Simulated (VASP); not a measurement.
A run of VASP 6.6.1 is set up as follows.

Contents of INCAR:

```
SYSTEM = SiB
ALGO = Normal
EDIFF = 1E-6
EDIFFG = -0.01
ENCUT = 520
GGA = PE
IBRION = 2
ISIF = 3
ISMEAR = 0
KPAR = 4
LASPH = .TRUE.
LCHARG = .FALSE.
LREAL = .FALSE.
LWAVE = .FALSE.
NELM = 120
NSW = 90
PREC = Accurate
SIGMA = 0.1
```

The input KPOINTS:

```
k-points
0
G
  10 6 6
  0 0 0
```

The input POSCAR:

```
SiB
1.0
    3.4452917300      0.0000000000      0.0000000000
    0.0000000000      5.8001589500      0.0000000000
   -1.4435362000      0.0000000000      4.7160832400
Si B
4 4
Direct
    0.6806080900      0.4631035900      0.4289739500
    0.2406674700      0.4987156900      0.9191751500
    0.3193919100      0.9631035900      0.5710260500
    0.7593325300      0.9987156900      0.0808248500
    0.7803424800      0.1274174300      0.4899118900
    0.1447468300      0.1434463300      0.8786704900
    0.2196575200      0.6274174300      0.5100881100
    0.8552531700      0.6434463300      0.1213295100
```

Potentials or basis: VASP PAW PBE potentials, release 64 (Si, B).

The run is started by

```bash
$ cat potpaw_PBE.64/Si/POTCAR potpaw_PBE.64/B/POTCAR > POTCAR
$ mpirun -np 4 vasp_std > vasp.out
```

Task: Estimate the space group after relaxing (to 0.05 Å).

Result: P2_1 (No. 4).

Task: Predict the relaxed cell.

Result: a = 3.447 Å, b = 5.801 Å, c = 4.933 Å, α = 90.00°, β = 107.11°, γ = 90.00°.

Task: Predict the band gap on the k mesh.

Result: None (metal or under the smearing width).

Task: Predict the relaxed volume.

Result: 11.78 Å³/atom.

Step by step:
| step | energy change (eV) | largest force (eV/Å) | pressure (GPa) | volume (Å³) |
| --- | --- | --- | --- | --- |
| 1 | 0.0000 | 0.0339 | 0.05 | 94.24 |
| 2 | -0.0002 | 0.0316 | -0.03 | 94.29 |
| 3 | -0.0002 | 0.0236 | -0.01 | 94.28 |
| 4 | -0.0003 | 0.0178 | -0.01 | 94.28 |
| 5 | -0.0003 | 0.0189 | -0.01 | 94.28 |
| 6 | -0.0003 | 0.0094 | 0.01 | 94.27 |

Time and hardware: the PBE cell relaxation behind this (8 atoms in its input) took 3.3 min on 4 MPI ranks of Intel Xeon Platinum 8375C (Ice Lake). The host was shared with other jobs, which can slow a run.
